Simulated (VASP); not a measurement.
Level of theory: PBEsol GGA, VASP's PBE PAW potentials (set 64) (plane waves; VASP).

The input files of a VASP run:

**KPOINTS**
```
K-points
0
G
  5 5 4
```

**INCAR**
```
SYSTEM = CdTe
PREC = Accurate
ENCUT = 500
EDIFF = 1E-6
NELM = 100
ALGO = Normal
LREAL = .FALSE.
LASPH = .TRUE.
ISMEAR = 0
SIGMA = 0.05
GGA = PS
LMAXMIX = 4
LWAVE = .FALSE.
LCHARG = .FALSE.
IBRION = 2
ISIF = 3
NSW = 30
EDIFFG = -0.01
LATTICE_CONSTRAINTS = .FALSE. .FALSE. .TRUE.
```

POSCAR:
```
CdTe
1
    4.7195135600     0.0000000000     0.0000000000
    0.0000000000     4.7195135600     0.0000000000
    0.0000000000     0.0000000000     6.3244800000
Cd Te
2 2
Direct
  0.0000000000   0.0000000000   0.0000000000
  0.5000000000   0.5000000000   0.5000000000
  0.5000000000   0.0000000000   0.2500000000
  0.0000000000   0.5000000000   0.7500000000
```

POTCAR, in this order: Cd Te (PBE.64 set). Program: vasp_std.

What VASP printed:

**OSZICAR**
```
       N       E                     dE             d eps       ncg     rms          rms(c)
DAV:   1     0.218995389788E+03    0.21900E+03   -0.15951E+04   792   0.137E+03
DAV:   2    -0.279845101313E-01   -0.21902E+03   -0.21472E+03   894   0.321E+02
DAV:   3    -0.113079844228E+02   -0.11280E+02   -0.11254E+02   918   0.747E+01
DAV:   4    -0.114591998352E+02   -0.15122E+00   -0.15117E+00  1012   0.747E+00
DAV:   5    -0.114609783369E+02   -0.17785E-02   -0.17785E-02   948   0.823E-01    0.739E+00
DAV:   6    -0.109760206680E+02    0.48496E+00   -0.12392E+00   860   0.118E+01    0.605E+00
DAV:   7    -0.109455047815E+02    0.30516E-01   -0.34940E-01   828   0.325E+00    0.252E+00
DAV:   8    -0.109430920113E+02    0.24128E-02   -0.26875E-02   870   0.188E+00    0.746E-01
DAV:   9    -0.109430959403E+02   -0.39290E-05   -0.30444E-03   882   0.600E-01    0.198E-01
DAV:  10    -0.109430462110E+02    0.49729E-04   -0.45467E-04   870   0.220E-01    0.776E-02
DAV:  11    -0.109431033455E+02   -0.57135E-04   -0.34681E-04   848   0.145E-01    0.493E-02
DAV:  12    -0.109430888747E+02    0.14471E-04   -0.56404E-05   924   0.722E-02    0.339E-02
DAV:  13    -0.109430904575E+02   -0.15828E-05   -0.21320E-06   694   0.102E-02    0.525E-02
DAV:  14    -0.109430885436E+02    0.19139E-05   -0.17159E-05   864   0.283E-02    0.143E-02
DAV:  15    -0.109430884368E+02    0.10684E-06   -0.13850E-06   564   0.919E-03
   1 F= -.10943088E+02 E0= -.10943088E+02  d E =-.109431E+02
       N       E                     dE             d eps       ncg     rms          rms(c)
DAV:   1    -0.109587628491E+02   -0.15674E-01   -0.44066E-01   822   0.610E+00    0.846E-01
DAV:   2    -0.109471598160E+02    0.11603E-01   -0.32312E-02   858   0.228E+00    0.305E-01
DAV:   3    -0.109455314805E+02    0.16283E-02   -0.32193E-03   834   0.469E-01    0.232E-01
DAV:   4    -0.109451346540E+02    0.39683E-03   -0.57160E-04   840   0.200E-01    0.385E-02
DAV:   5    -0.109451177097E+02    0.16944E-04   -0.97370E-05   870   0.109E-01    0.307E-02
DAV:   6    -0.109451199414E+02   -0.22317E-05   -0.17541E-05   822   0.397E-02    0.122E-02
DAV:   7    -0.109451191203E+02    0.82112E-06   -0.51966E-06   786   0.264E-02
   2 F= -.10945119E+02 E0= -.10945119E+02  d E =-.203068E-02
       N       E                     dE             d eps       ncg     rms          rms(c)
DAV:   1    -0.109612346750E+02   -0.16115E-01   -0.49444E-01   822   0.648E+00    0.895E-01
DAV:   2    -0.109482075500E+02    0.13027E-01   -0.36406E-02   858   0.242E+00    0.324E-01
DAV:   3    -0.109463862193E+02    0.18213E-02   -0.36081E-03   828   0.497E-01    0.246E-01
DAV:   4    -0.109459405876E+02    0.44563E-03   -0.64450E-04   834   0.213E-01    0.410E-02
DAV:   5    -0.109459211813E+02    0.19406E-04   -0.11100E-04   846   0.117E-01    0.327E-02
DAV:   6    -0.109459236822E+02   -0.25010E-05   -0.19833E-05   830   0.423E-02    0.131E-02
DAV:   7    -0.109459227768E+02    0.90542E-06   -0.58728E-06   768   0.281E-02
   3 F= -.10945923E+02 E0= -.10945923E+02  d E =-.283434E-02
```

OUTCAR:
```
------------------------ aborting loop because EDIFF is reached ----------------------------------------
  FORCE on cell =-STRESS in cart. coord.  units (eV):
  Direction    XX          YY          ZZ          XY          YZ          ZX
  --------------------------------------------------------------------------------------
  Total       -0.8427521     -0.8427521     -0.0166831      0.0000000      0.0000000      0.0000000
  in kB       -9.6977139     -9.6977139     -0.1919755      0.0000000      0.0000000      0.0000000
  external PRESSURE =      -6.5291344 kB  Pullay stress =       0.0000000 kB
  volume of cell :      139.23
      direct lattice vectors                 reciprocal lattice vectors
     4.719513560  0.000000000  0.000000000     0.211886244  0.000000000  0.000000000
     0.000000000  4.719513560  0.000000000     0.000000000  0.211886244  0.000000000
     0.000000000  0.000000000  6.250958117     0.000000000  0.000000000  0.159975476
  FREE ENERGIE OF THE ION-ELECTRON SYSTEM (eV)
  ---------------------------------------------------
  free  energy   TOTEN  =       -10.9459227768 eV

  energy  without entropy=      -10.9459227768  energy(sigma->0) =      -10.94592278

 reached required accuracy - stopping structural energy minimisation
```
(Selected blocks of OUTCAR.)

### CONTCAR
```
CdTe
   1.00000000000000
     4.7195135600000002    0.0000000000000000    0.0000000000000000
     0.0000000000000000    4.7195135600000002    0.0000000000000000
     0.0000000000000000    0.0000000000000000    6.2509581170552302
  Cd              Te
     2     2
Direct
     0.0000000000000000    0.0000000000000000    0.0000000000000000
     0.5000000000000000    0.5000000000000000    0.5000000000000000
     0.5000000000000000    0.0000000000000000    0.2500000000000000
     0.0000000000000000    0.5000000000000000    0.7500000000000000
```

The compound is CdTe in the zinc blende structure. This cell is a film held at an in-plane strain of +3 % and +3 %. Symmetry was kept, so distortions that lower it aren't found.
